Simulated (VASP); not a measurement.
All values below come from vdW-DF-cx, VASP's PBE PAW potentials (set 64) (plane waves; VASP 6.6.1).

VASP ran on this input.

**POSCAR**
```
PtSe2
1
    1.8863364798    -3.2672308755     0.0000000000
    1.8863364798     3.2672308755    -0.0000000000
   -0.0000000000    -0.0000000000     4.8725096652
Pt Se
1 2
Direct
  0.0000000000   1.0000000000   0.0000000000
  0.3333330000   0.6666670000   0.2636036158
  0.6666670000   0.3333330000   0.7363963842
```

### KPOINTS
```
k-points along high-symmetry lines
10
Line-mode
Reciprocal
  0.000000   0.000000   0.000000 ! GAMMA
  0.500000  -0.000000   0.000000 ! M

  0.500000  -0.000000   0.000000 ! M
  0.333333   0.333333   0.000000 ! K

  0.333333   0.333333   0.000000 ! K
  0.000000   0.000000   0.000000 ! GAMMA

  0.000000   0.000000   0.000000 ! GAMMA
  0.000000   0.000000   0.500000 ! A

  0.000000   0.000000   0.500000 ! A
  0.500000  -0.000000   0.500000 ! L

  0.500000  -0.000000   0.500000 ! L
  0.333333   0.333333   0.500000 ! H

  0.333333   0.333333   0.500000 ! H
  0.000000   0.000000   0.500000 ! A

  0.500000  -0.000000   0.500000 ! L
  0.500000  -0.000000   0.000000 ! M

  0.333333   0.333333   0.500000 ! H
  0.333333   0.333333   0.000000 ! K
```

### INCAR
```
SYSTEM = PtSe2
PREC = Accurate; ENCUT = 520; LREAL = F
LASPH = T; ICHARG = 11
EDIFF = 1E-7; NELM = 100; ALGO = Normal
LMAXMIX = 6
ISMEAR = 0; SIGMA = 0.05
GGA = CX; LUSE_VDW = T; AGGAC = 0.0
LWAVE = F; LCHARG = F; LORBIT = 11
```

POTCAR, in this order: Pt Se (PBE.64 set). Program: vasp_std. Read from the step before: CHGCAR.

What VASP printed:

**OSZICAR**
```
       N       E                     dE             d eps       ncg     rms          rms(c)
DAV:   1     0.122446950840E+03    0.12245E+03   -0.10244E+04  2724   0.129E+03
DAV:   2    -0.416016871728E+01   -0.12661E+03   -0.12385E+03  3478   0.240E+02
DAV:   3    -0.886016203348E+01   -0.47000E+01   -0.46516E+01  3281   0.485E+01
DAV:   4    -0.889912418504E+01   -0.38962E-01   -0.38918E-01  3274   0.475E+00
DAV:   5    -0.889963771091E+01   -0.51353E-03   -0.51345E-03  3358   0.518E-01
DAV:   6    -0.889965054538E+01   -0.12834E-04   -0.12834E-04  3344   0.802E-02
DAV:   7    -0.889965093081E+01   -0.38543E-06   -0.38456E-06  3477   0.132E-02
DAV:   8    -0.889965094218E+01   -0.11369E-07   -0.11604E-07  3089   0.235E-03
   1 F= -.88996509E+01 E0= -.88983255E+01  d E =-.265087E-02
```

OUTCAR:
```
 val. band max:        6.4295867271   @ k =   0.0741   0.0741   0.0000

 cond. band min:       6.4688497982   @ k =   0.0000   0.0000   0.1667



 k-point     1 :       0.0000    0.0000    0.0000
  band No.  band energies     occupation
      1      -9.1172      2.00000
      2      -6.1175      2.00000
      3      -0.5918      2.00000
      4       0.2907      2.00000
      5       0.2907      2.00000
      6       2.6940      2.00000
      7       2.6940      2.00000
      8       3.9986      2.00000
      9       5.4873      2.00000
     10       5.4873      2.00000
     11       7.2193      0.00000
     12       7.5822      0.00000
     13       7.5822      0.00000
     14       9.8439      0.00000
     15      10.4737      0.00000

 k-point     2 :       0.0556    0.0000    0.0000
  band No.  band energies     occupation
      1      -9.0840      2.00000
      2      -6.1359      2.00000
      3      -0.5500      2.00000
      4       0.3124      2.00000
      5       0.3215      2.00000
      6       2.6514      2.00000
      7       2.6694      2.00000
      8       3.9293      2.00000
      9       5.3236      2.00000
     10       5.4361      2.00000
     11       6.8912      0.00000
     12       7.6212      0.00000
     13       7.7900      0.00000
     14      10.0875      0.00000
     15      10.6848      0.00000

 k-point     3 :       0.1111    0.0000    0.0000
  band No.  band energies     occupation
      1      -8.9857      2.00000
      2      -6.1893      2.00000
      3      -0.4268      2.00000
      4       0.3757      2.00000
      5       0.4122      2.00000
      6       2.5047      2.00000
      7       2.6033      2.00000
      8       3.7134      2.00000
      9       4.9866      2.00000
     10       5.2862      2.00000
     11       6.3984      1.88287
     12       7.7364      0.00000
     13       7.9782      0.00000
     14      10.6489      0.00000
     15      11.2312      0.00000

...
```

The density is held fixed in this step, so its total energy and stress have no physical meaning. Unless said otherwise, spin-orbit coupling is left out, though it shifts the bands of the heavy elements here.

The compound is PtSe2 in the 1T layered structure. It was relaxed first. At this level it is a metal: band 11 is empty at Γ but mostly filled at k-point 3, so it crosses the Fermi level. The "val. band max" and "cond. band min" lines only give the nearest levels below and above the Fermi level on this path, not the edges of a gap.
